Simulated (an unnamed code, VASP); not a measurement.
# GaAs: VASP beside the unnamed code, part 2 of 2

One calculation is typed for both programs; each brings its own data sets. How far apart do they land? The cell is generated by rule, not measured, and may not be a known phase. Of the first pair: The structure shown is the start of the unnamed-code relaxation below; VASP solves that cell, so the two are compared at the walk's first step.

VASP 6.6.1 and the unnamed code.

So far: The starting structure; the unnamed code: relaxation, r2SCAN; VASP: single point, r2SCAN, start cell, pair 1.

### Step 3. VASP: single point, r2SCAN, start cell, pair 1 (continued)

Level of this step: r2SCAN; plane waves and PAW (Ga_d, As); invented cell (VASP).

Numbers of over 12 decimals in the logs are rounded to 6 here.

OUTCAR, selected parts (step 3):

```text
ion  position               nearest neighbor table
   1  0.000  0.000  0.000-   6 2.48   6 2.48   6 2.48   4 2.50
   2  0.333  0.667  0.333-   4 2.48   4 2.48   4 2.48   5 2.50
   3  0.667  0.333  0.667-   5 2.48   5 2.48   5 2.48   6 2.50
   4  0.000  0.000  0.250-   2 2.48   2 2.48   2 2.48   1 2.50
   5  0.333  0.667  0.583-   3 2.48   3 2.48   3 2.48   2 2.50
   6  0.667  0.333  0.917-   1 2.48   1 2.48   1 2.48   3 2.50

  LATTYP: Found a hexagonal cell.
 ALAT       =     4.0520000000
 C/A-ratio  =     2.4637374136

 Subroutine GETGRP returns: Found  6 space group operations
 (whereof  6 operations were pure point group operations)

The static configuration has the point symmetry C_3v.

 Found     24 irreducible k-points:

   k-points           NKPTS =     24   k-points in BZ     NKDIM =     24   number of bands    NBANDS=     33

   dimension x,y,z NGX =    28 NGY =   28 NGZ =   70
   dimension x,y,z NGXF=    56 NGYF=   56 NGZF=  140

   ENCUT  =  440.0 eV  32.34 Ry    5.69 a.u.   6.93  6.93 17.07*2*pi/ulx,y,z

   NELECT =      54.0000    total number of electrons

 k-points in reciprocal lattice and weights: Automatic mesh
   0.00000000  0.00000000  0.00000000       0.007
   0.16666667 -0.00000000  0.00000000       0.042
   0.33333333  0.00000000  0.00000000       0.042
   0.50000000 -0.00000000  0.00000000       0.021
   0.16666667  0.16666667  0.00000000       0.042
   0.33333333  0.16666667  0.00000000       0.083
   0.33333333  0.33333333  0.00000000       0.014
   0.00000000  0.00000000  0.25000000       0.014
   0.16666667 -0.00000000  0.25000000       0.042
[...]
0.33333333  0.16666667  0.50000000       0.083
   0.33333333  0.33333333  0.50000000       0.014

 average (electrostatic) potential at core
       1 -71.6331       2 -71.6330       3 -71.6332       4 -55.3020       5 -55.3020
       6 -55.3020

 E-fermi :   3.5728

 k-point     1 :       0.0000    0.0000    0.0000
  band No.  band energies     occupation
    ...
     23       2.3773      2.00000
     24       2.3773      2.00000
     25       3.2450      2.00000
     26       3.2618      2.00000
     27       3.2618      2.00000
     28       3.8839      0.00000
     29       4.7288      0.00000
     30       4.7291      0.00000
     31       7.2308      0.00000
     32       7.3082      0.00000
    ...

 k-point     2 :       0.1667   -0.0000    0.0000
  band No.  band energies     occupation
    ...
     23       1.1731      2.00000
     24       1.6743      2.00000
     25       2.3188      2.00000
     26       2.7389      2.00000
     27       2.8641      2.00000
     28       5.3042      0.00000
     29       5.9545      0.00000
     30       6.0594      0.00000
     31       7.2081      0.00000
     32       7.7015      0.00000
    ...

 k-point     3 :       0.3333    0.0000    0.0000
  band No.  band energies     occupation
    ...
     23       0.4777      2.00000
     24       0.9428      2.00000
     25       1.8466      2.00000
     26       1.8590      2.00000
     27       1.9924      2.00000
     28       5.3717      0.00000
     29       5.6473      0.00000
     30       6.0945      0.00000
     31       6.2724      0.00000
     32       7.5682      0.00000
    ...

  Total       -2.0740193     -2.0740193     -2.8875540      0.0000000     -0.0000000      0.0000000
  in kB      -23.4093849    -23.4093857    -32.5917239      0.0000000     -0.0000000      0.0000000
  external PRESSURE =     -26.4701648 kB  Pullay stress =       0.0000000 kB

  energy-cutoff  :      440.00
  volume of cell :      141.95
      direct lattice vectors                 reciprocal lattice vectors
     4.052000000  0.000000000  0.000000000     0.246791708  0.142485256  0.000000000
    -2.026000000  3.509135000  0.000000000     0.000000000  0.284970513  0.000000000
     0.000000000  0.000000000  9.983064000     0.000000000  0.000000000  0.100169647

 POSITION                                       TOTAL-FORCE (eV/Angst)
 -----------------------------------------------------------------------------------
      0.00000      0.00000      0.00000         0.000000     -0.000000      0.036728
     -0.00000      2.33942      3.32769        -0.000000     -0.000000      0.036728
      2.02600      1.16971      6.65538         0.000000      0.000000      0.036728
      0.00000      0.00000      2.49577        -0.000000      0.000000     -0.036728
     -0.00000      2.33942      5.82345        -0.000000      0.000000     -0.036728
      2.02600      1.16971      9.15114        -0.000000      0.000000     -0.036728
 -----------------------------------------------------------------------------------
    total drift:                                0.000009     -0.000003      0.024251

  FREE ENERGIE OF THE ION-ELECTRON SYSTEM (eV)
  ---------------------------------------------------
  free  energy   TOTEN  =       -81.0900367250 eV

  energy  without entropy=      -81.0900367250  energy(sigma->0) =      -81.09003672

 total charge
# of ion       s       p       d       tot
------------------------------------------
    1        0.846   0.751   9.991  11.588
    2        0.846   0.751   9.991  11.588
    3        0.846   0.751   9.991  11.588
    4        1.206   1.607   0.029   2.842
    5        1.206   1.607   0.029   2.842
    6        1.206   1.607   0.029   2.842
--------------------------------------------------
tot          6.156   7.076  30.059  43.291

[... 3 further parts left out ...]
```

The run ends at a pressure of -2.65 GPa, with forces up to 0.037 eV/Å.

### Step 4. Side by side

Known differences besides the potentials themselves: VASP keeps PBE cores, the unnamed code makes them for the functional; fixed occupations in the unnamed code, narrow Gaussian smearing in VASP; the data sets hold 84 valence electrons in the unnamed code (on its default PAW (the set named soft_2) files) and 54 in VASP; the cutoff is 500 eV in the unnamed code and 440 eV in VASP. Total energies have different zeros and are not compared.

Forces (eV/Å; atoms numbered as in POSCAR):

```
atom       unnamed x, y, z          VASP x, y, z
 Ga1   0.000, 0.000, 0.032   0.000, 0.000, 0.037
 Ga2   0.000, 0.000, 0.032   0.000, 0.000, 0.037
 Ga3   0.000, 0.000, 0.032   0.000, 0.000, 0.037
 As4  0.000, 0.000, -0.032  0.000, 0.000, -0.037
 As5  0.000, 0.000, -0.032  0.000, 0.000, -0.037
 As6  0.000, 0.000, -0.032  0.000, 0.000, -0.037
```

The forces differ by 2.6 meV/Å r.m.s., which is 12.1 % of the r.m.s. force of 0.021 eV/Å (both taken over all components).

### Step 5. The unnamed code: relaxation, r2SCAN

This run makes the geometry at which the two programs are then compared. The cell compared in this pair holds 138.83 Å³, against 141.95 Å³ for the pair before.

The structure compared here is the end of the unnamed-code relaxation.

This is the run of step 2 again, met here at its other cell.

### Step 6. VASP: single point, r2SCAN, cell relaxed in part, pair 2

The same cell, functional and mesh now go to VASP, with its own data sets.

File INCAR:

```
SYSTEM = GaAs
PREC = Accurate
ENCUT = 550
EDIFF = 1E-06
NELM = 120
ISMEAR = 0
SIGMA = 0.01
LREAL = .FALSE.
ALGO = Normal
METAGGA = R2SCAN
LASPH = .TRUE.
NBANDS = 33
LORBIT = 11
LWAVE = .FALSE.
LCHARG = .FALSE.
ISIF = 2
GGA_COMPAT = .FALSE.
EFERMI = MIDGAP
LMIXTAU = .TRUE.
KPAR = 2
```

File POSCAR:

```
GaAs
1.0
    4.0520000000      0.0000000000      0.0000000000
   -2.0260000000      3.5091349361      0.0000000000
    0.0000000000      0.0000000000      9.7637408954
Ga As
3 3
Direct
    0.0000000000      0.0000000000      0.9992847020
    0.3333333333      0.6666666667      0.3326180354
    0.6666666667      0.3333333333      0.6659513687
    0.0000000000      0.0000000000      0.2507152980
    0.3333333333      0.6666666667      0.5840486313
    0.6666666667      0.3333333333      0.9173819646
```

File KPOINTS:

```
Automatic mesh
0
Gamma
6 6 4
0 0 0
```

PAW data sets: Ga_d and As (PBE family, release 64).

Launch:

```bash
mpirun -np 2 vasp_std
```

Output:

```text
[banner, memory and clock lines left out]
running    2 mpi-ranks, on    1 nodes
[...]
[... a notice as in an earlier step ...]

 LDA part: xc-table for (None), standard interpolation
 POSCAR, INCAR and KPOINTS ok, starting setup
[...]
entering main loop
       N       E                     dE             d eps       ncg     rms          rms(c)
DAV:   1     0.371498274747E+03    0.37150E+03   -0.27131E+04  1640   0.245E+03
DAV:   2    -0.261962912022E+02   -0.39769E+03   -0.38868E+03  1688   0.562E+02
DAV:   3    -0.845793723063E+02   -0.58383E+02   -0.56739E+02  1839   0.161E+02
DAV:   4    -0.873276271201E+02   -0.27483E+01   -0.27365E+01  1911   0.359E+01
[...]
DAV:  20    -0.811245824070E+02   -0.24269E-04   -0.31984E-05  1694   0.350E-02    0.461E-03
DAV:  21    -0.811246017450E+02   -0.19338E-04   -0.15314E-05  1551   0.251E-02    0.586E-03
DAV:  22    -0.811246015242E+02    0.22078E-06   -0.97873E-07  1171   0.981E-03
   1 F= -.81124602E+02 E0= -.81124602E+02  d E =0.000000E+00
```

OUTCAR, selected parts (step 6):

```text
  Total       -1.4787489     -1.4787489      0.0423248      0.0000000      0.0000000      0.0000000
  in kB      -17.0655095    -17.0655095      0.4884501      0.0000000      0.0000000      0.0000000
  external PRESSURE =     -11.2141896 kB  Pullay stress =       0.0000000 kB

 POSITION                                       TOTAL-FORCE (eV/Angst)
 -----------------------------------------------------------------------------------
      0.00000      0.00000      9.75676        -0.000000     -0.000000      0.001148
     -0.00000      2.33942      3.24760        -0.000000      0.000000      0.001148
      2.02600      1.16971      6.50218         0.000000      0.000000      0.001148
      0.00000      0.00000      2.44792         0.000000      0.000000     -0.001148
     -0.00000      2.33942      5.70250         0.000000      0.000000     -0.001148
      2.02600      1.16971      8.95708        -0.000000     -0.000000     -0.001148
 -----------------------------------------------------------------------------------
    total drift:                                0.000002     -0.000000      0.007406

  FREE ENERGIE OF THE ION-ELECTRON SYSTEM (eV)
  ---------------------------------------------------
  free  energy   TOTEN  =       -81.1246015242 eV

  energy  without entropy=      -81.1246015242  energy(sigma->0) =      -81.12460152

[... 1 part as in an earlier step ...]

[... 2 further parts left out ...]
[key lines of the parts left out:]
E-fermi :   3.8943
```

The run ends at a pressure of -1.12 GPa, with forces up to 0.0011 eV/Å.

### Step 7. Comparison

What differs besides the data sets and the points named for the pairs above, as far as they apply: the data sets hold 84 valence electrons in the unnamed code (on its default PAW (the set named soft_2) files) and 54 in VASP; the cutoff is 500 eV in the unnamed code and 550 eV in VASP; the unnamed code's pressure holds a Pulay correction, VASP's none. Total energies have different zeros and are not compared.

The two programs side by side:

```
              quantity  unnamed  VASP  difference
        pressure (GPa)   -1.19  -1.12       -0.06
gap on the k mesh (eV)   0.741  0.721      +0.020
```

A gap on the mesh is an upper bound, since the band edges may lie between its points.

### Step 8. Results

```yaml
r_m_s_force_difference_single_point_r2scan_start_cell_pair_1: 2.6 meV/Å
difference_in_gap_on_the_k_mesh_single_point_r2scan_cell_relaxed_in_part_pair_2: 0.020 eV
```

**Reading.** The difference in gap on the k mesh is 0.020 eV (single point, r2SCAN, cell relaxed in part, pair 2), within the 0.08 eV picked in this series as the mark of a large difference. The data sets hold unlike numbers of valence electrons (84 in the unnamed code and 54 in VASP), so part of the differences may come from the potentials. Such differences can come from data sets, numerical settings and the points named under the comparisons, not from the functional's error against experiment.

[Lines on the potential files, build, host, timing and source positions are cut from VASP's logs without a mark.]

[Logs are printed without paths, hosts, clocks, repeated set-up lines and the standing remarks that a program may print on its own settings, such as how far it seeks lower states.]

[Hosts, paths, dates, database ids (printed as entryN), source tags and the programs' standing remarks are cut or masked in the printed files.]

[VASP runs that did not converge can be left out without a line of their own.]
